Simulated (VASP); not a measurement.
Computed with PBE GGA, VASP's PBE PAW potentials (set 64) (plane waves; VASP 6.6.1).

VASP ran on this input.

### KPOINTS
```
Automatic mesh
0
Gamma
1 1 1
0 0 0
```

### POSCAR
```
Al31O48
1
    9.1758475654    -4.8065975330     0.0004141407
    9.1758475654     4.8065975330     0.0004141407
    6.6576428476     0.0000000000     7.9357007199
Al O
31 48
Direct
  0.1760000000   0.1760000000   0.1760000000
  0.0740000000   0.0740000000   0.0740000000
  0.3235920000   0.3208460000   0.3269870000
  0.4260000000   0.4260000000   0.9260000000
  0.1760000000   0.1760000000   0.6760000000
  0.0740000000   0.0740000000   0.5740000000
  0.3240000000   0.3240000000   0.8240000000
  0.4260000000   0.9260000000   0.4260000000
  0.1760000000   0.6760000000   0.1760000000
  0.0740000000   0.5740000000   0.0740000000
  0.3240000000   0.8240000000   0.3240000000
  0.4260000000   0.9260000000   0.9260000000
  0.1760000000   0.6760000000   0.6760000000
  0.0785370000   0.5711020000   0.5679050000
  0.3240000000   0.8240000000   0.8240000000
  0.9260000000   0.4260000000   0.4260000000
  0.6760000000   0.1760000000   0.1760000000
  0.5740000000   0.0740000000   0.0740000000
  0.8240000000   0.3240000000   0.3240000000
  0.9260000000   0.4260000000   0.9260000000
  0.6760000000   0.1760000000   0.6760000000
  0.5694580000   0.0773470000   0.5744530000
  0.8240000000   0.3240000000   0.8240000000
  0.9260000000   0.9260000000   0.4260000000
  0.6760000000   0.6760000000   0.1760000000
  0.5763730000   0.5720990000   0.0726010000
  0.8240000000   0.8240000000   0.3240000000
  0.9260000000   0.9260000000   0.9260000000
  0.6760000000   0.6760000000   0.6760000000
  0.5740000000   0.5740000000   0.5740000000
  0.8240000000   0.8240000000   0.8240000000
  0.2220000000   0.0280000000   0.3750000000
  0.0280000000   0.3750000000   0.2220000000
  0.2780000000   0.4720000000   0.1250000000
  0.1250000000   0.2780000000   0.4720000000
  0.4720000000   0.1250000000   0.2780000000
  0.3750000000   0.2220000000   0.0280000000
  0.2220000000   0.0280000000   0.8750000000
  0.0280000000   0.3750000000   0.7220000000
  0.2805570000   0.4640870000   0.6263200000
  0.1250000000   0.2780000000   0.9720000000
  0.4720000000   0.1250000000   0.7780000000
  0.3740020000   0.2251800000   0.5305270000
  0.2173460000   0.5292860000   0.3754200000
  0.0280000000   0.8750000000   0.2220000000
  0.2780000000   0.9720000000   0.1250000000
  0.1250000000   0.7780000000   0.4720000000
  0.4802990000   0.6247730000   0.2733090000
  0.3750000000   0.7220000000   0.0280000000
  0.2220000000   0.5280000000   0.8750000000
  0.0280000000   0.8750000000   0.7220000000
  0.2780000000   0.9720000000   0.6250000000
  0.1250000000   0.7780000000   0.9720000000
  0.4720000000   0.6250000000   0.7780000000
  0.3750000000   0.7220000000   0.5280000000
  0.7220000000   0.0280000000   0.3750000000
  0.5346820000   0.3720250000   0.2186960000
  0.7780000000   0.4720000000   0.1250000000
  0.6286290000   0.2739170000   0.4717270000
  0.9720000000   0.1250000000   0.2780000000
  0.8750000000   0.2220000000   0.0280000000
  0.7220000000   0.0280000000   0.8750000000
  0.5280000000   0.3750000000   0.7220000000
  0.7780000000   0.4720000000   0.6250000000
  0.6250000000   0.2780000000   0.9720000000
  0.9720000000   0.1250000000   0.7780000000
  0.8750000000   0.2220000000   0.5280000000
  0.7220000000   0.5280000000   0.3750000000
  0.5280000000   0.8750000000   0.2220000000
  0.7780000000   0.9720000000   0.1250000000
  0.6250000000   0.7780000000   0.4720000000
  0.9720000000   0.6250000000   0.2780000000
  0.8750000000   0.7220000000   0.0280000000
  0.7220000000   0.5280000000   0.8750000000
  0.5280000000   0.8750000000   0.7220000000
  0.7780000000   0.9720000000   0.6250000000
  0.6250000000   0.7780000000   0.9720000000
  0.9720000000   0.6250000000   0.7780000000
  0.8750000000   0.7220000000   0.5280000000
```

### INCAR
```
# general
SYSTEM =Al31O48
PREC   =Normal
ENCUT  =400
LREAL  =Auto   # projection in real space or not
LASPH  =.TRUE.
ISYM   =0
NELECT =382.0

# electronic loop
EDIFF  =1E-5
NELM   =100   # most electronic steps
NELMIN =4
ALGO   =Fast   # Davidson, then RMM-DIIS

# smearing
ISMEAR =0   # Gaussian
SIGMA  =0.05

# functional
GGA    =PE   # PBE

# spin
ISPIN  =2   # spin-polarised
MAGMOM =79*0.0253
NUPDOWN=2

# ions
IBRION =2   # conjugate gradients
NSW    =60   # most ionic steps
ISIF   =2
EDIFFG =-0.03   # ionic stop

# output
LWAVE  =.FALSE.
LCHARG =.FALSE.
LORBIT =10
```

POTCAR, in this order: Al O (PBE.64 set). Program: vasp_gam.

The cell is charged, with a uniform compensating background. The supercell is sampled at Γ alone, which is coarse: total energies, pressure and levels can be off, energies of defects by several tenths of an eV.

Task: What does the run give for the energy per atom (σ→0)?

Result: 
The energy per atom (σ→0) is -7.315 eV/atom, with the cell moment held at 2 μB by NUPDOWN.

### OSZICAR
```
...
       N       E                     dE             d eps       ncg     rms          rms(c)
DAV:   1    -0.577868485519E+03   -0.15866E-03   -0.28284E-01   936   0.131E+00    0.135E-01
RMM:   2    -0.577869069931E+03   -0.58441E-03   -0.65183E-03   928   0.186E-01    0.273E-01
RMM:   3    -0.577868978365E+03    0.91567E-04   -0.66107E-04   928   0.598E-02    0.511E-02
RMM:   4    -0.577868980417E+03   -0.20526E-05   -0.15854E-04   898   0.255E-02    0.621E-02
RMM:   5    -0.577868966784E+03    0.13634E-04   -0.40625E-05   685   0.142E-02    0.536E-02
RMM:   6    -0.577868962842E+03    0.39416E-05   -0.27969E-05   585   0.110E-02
  14 F= -.57786896E+03 E0= -.57786641E+03  d E =-.635877E-03  mag=     2.0000
```

The cell is a supercell with a defect, built from Al2O3 (corundum): vac_Al, charge -1.
